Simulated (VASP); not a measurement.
Data:

```xyz
65
Lattice="10.9371 0.0000 0.0000 0.0000 10.9371 0.0000 0.0000 0.0000 10.9371" Properties=species:S:1:pos:R:3 pbc="T T T"
Si     5.4685     0.0000     0.0000
Si     6.8357     1.3671     1.3671
Si     8.2028     2.7343     0.0000
Si     9.5699     4.1014     1.3671
Si     8.2028     0.0000     2.7343
Si     9.5699     1.3671     4.1014
Si     0.0000     0.0000     0.0000
Si     1.3671     1.3671     1.3671
Si     2.7343     2.7343     0.0000
Si     4.0901     4.0848     1.3685
Si     5.4685     5.4685     0.0000
Si     6.8357     6.8357     1.3671
Si     8.2028     8.2028     0.0000
Si     9.5699     9.5699     1.3671
Si     2.7343     0.0000     2.7343
Si     4.0587     1.3200     4.0664
Si     5.4441     2.6909     2.7773
Si     6.8404     4.1485     4.1414
Si     8.2028     5.4685     2.7343
Si     9.5699     6.8357     4.1014
Si     5.4685     0.0000     5.4685
Si     6.8357     1.3671     6.8357
Si     8.2028     2.7343     5.4685
Si     9.5699     4.1014     6.8357
Si     8.2028     0.0000     8.2028
Si     9.5699     1.3671     9.5699
Si     0.0000     5.4685     0.0000
Si     1.3671     6.8357     1.3671
Si     2.7343     8.2028     0.0000
Si     4.1014     9.5699     1.3671
Si     0.0000     2.7343     2.7343
Si     1.3790     4.0778     4.1190
Si     2.7030     5.4911     2.7461
Si     4.1121     6.8549     4.1055
Si     5.4685     8.2028     2.7343
Si     6.8357     9.5699     4.1014
Si     0.0000     0.0000     5.4685
Si     1.3671     1.3671     6.8357
Si     2.7743     2.7262     5.4738
Si     4.1136     4.1486     6.8524
Si     5.4632     5.4408     5.5074
Si     6.8357     6.8357     6.8357
Si     8.2028     8.2028     5.4685
Si     9.5699     9.5699     6.8357
Si     2.7343     0.0000     8.2028
Si     4.1014     1.3671     9.5699
Si     5.4685     2.7343     8.2028
Si     6.8357     4.1014     9.5699
Si     8.2028     5.4685     8.2028
Si     9.5699     6.8357     9.5699
Si     0.0000     8.2028     2.7343
Si     1.3671     9.5699     4.1014
Si     0.0000     5.4685     5.4685
Si     1.3671     6.8357     6.8357
Si     2.7343     8.2028     5.4685
Si     4.1014     9.5699     6.8357
Si     0.0000     2.7343     8.2028
Si     1.3671     4.1014     9.5699
Si     2.7343     5.4685     8.2028
Si     4.1014     6.8357     9.5699
Si     5.4685     8.2028     8.2028
Si     6.8357     9.5699     9.5699
Si     0.0000     8.2028     8.2028
Si     1.3671     9.5699     9.5699
Cu     4.1137     4.1293     4.1058
```
Cell charge +2.

These are PBE GGA, VASP's PBE PAW potentials (set 64) (plane waves; VASP) values and carry that method's errors. Run with PREC = Normal, LREAL = Auto, ISYM = 0, NELECT = 265.0, EDIFF = 1E-5, 400 eV cut-off, 1×1×1 Γ-centred mesh, Gaussian smearing of 0.050 eV, potentials Si Cu. Starting moments (MAGMOM): 65*0.0154. The cell's moment is fixed (NUPDOWN = 1).

The cell is charged, with a uniform compensating background. The supercell is sampled at Γ alone, which is coarse: total energies, pressure and levels can be off, energies of defects by several tenths of an eV.

**Question.** The ions are relaxed. Predict the relaxed structure.

**Answer.** 
```xyz
65
Lattice="10.9371 0.0000 0.0000 0.0000 10.9371 0.0000 0.0000 0.0000 10.9371" Properties=species:S:1:pos:R:3 pbc="T T T"
Si     5.4634    10.9279    10.9360
Si     6.8652     1.3448     1.3376
Si     8.2140     2.7377    10.9321
Si     9.5682     4.1051     1.3733
Si     8.2078    10.9282     2.7413
Si     9.5690     1.3700     4.1010
Si    10.9335    10.9304    10.9353
Si     1.3588     1.3655     1.3599
Si     2.7265     2.7223     0.0006
Si     4.0944     4.1017     1.3535
Si     5.4748     5.4686     0.0073
Si     6.8389     6.8425     1.3622
Si     8.2043     8.2013    10.9361
Si     9.5658     9.5740     1.3637
Si     2.7199    10.9262     2.7235
Si     4.0987     1.3323     4.1006
Si     5.4991     2.6835     2.7098
Si     6.8517     4.1044     4.1118
Si     8.1983     5.4698     2.7304
Si     9.5684     6.8282     4.1008
Si     5.4777    10.9251     5.4798
Si     6.8377     1.3663     6.8384
Si     8.2070     2.7229     5.4791
Si     9.5694     4.1040     6.8364
Si     8.2027    10.9335     8.2044
Si     9.5678     1.3652     9.5682
Si    10.9289     5.4588    10.9345
Si     1.3319     6.8758     1.3326
Si     2.7422     8.2074    10.9279
Si     4.1002     9.5704     1.3689
Si    10.9355     2.7220     2.7301
Si     1.3465     4.1024     4.1012
Si     2.6840     5.5063     2.6955
Si     4.1002     6.8573     4.1046
Si     5.4761     8.1988     2.7292
Si     6.8350     9.5702     4.1006
Si    10.9330    10.9293     5.4648
Si     1.3398     1.3456     6.8637
Si     2.7124     2.6920     5.5033
Si     4.1072     4.1073     6.8649
Si     5.5138     5.5087     5.5258
Si     6.8732     6.8807     6.8726
Si     8.2190     8.2095     5.4631
Si     9.5722     9.5780     6.8394
Si     2.7396    10.9278     8.2113
Si     4.1009     1.3695     9.5716
Si     5.4784     2.7217     8.2118
Si     6.8336     4.1046     9.5747
Si     8.2102     5.4591     8.2146
Si     9.5703     6.8408     9.5703
Si    10.9236     8.2051     2.7428
Si     1.3643     9.5699     4.1000
Si     0.0003     5.4696     5.4805
Si     1.3609     6.8440     6.8397
Si     2.7263     8.2019     5.4784
Si     4.1009     9.5705     6.8375
Si    10.9301     2.7365     8.2137
Si     1.3667     4.1042     9.5725
Si     2.7226     5.4731     8.2081
Si     4.1007     6.8304     9.5724
Si     5.4629     8.2083     8.2201
Si     6.8385     9.5772     9.5730
Si    10.9349     8.2024     8.2057
Si     1.3629     9.5737     9.5676
Cu     4.1130     4.1415     4.0980
```
Cell charge +2. The cell ends with 1.00 μB, on the first 30 sites 0.01 0.01 0.01 0.01 0.01 0.01 0.01 0.01 0.01 0.01 0.01 0.01 0.01 0.01 0.01 0.01 0.01 0.01 0.01 0.01 0.01 0.01 0.01 0.01 0.01 0.01 0.01 0.01 0.01 0.01 μB.

**Question.** How much energy does the relaxation gain?

**Answer.** The energy (σ→0) changes by -4.0 meV/atom, in 10 ionic steps.

The cell is a supercell with a defect, built from Si (diamond): Cu_i, charge +2. The unpaired spin is spread evenly over the cell, so the second positive charge is a hole in silicon's valence band beside Cu⁺, not a +2 state localised on the copper.
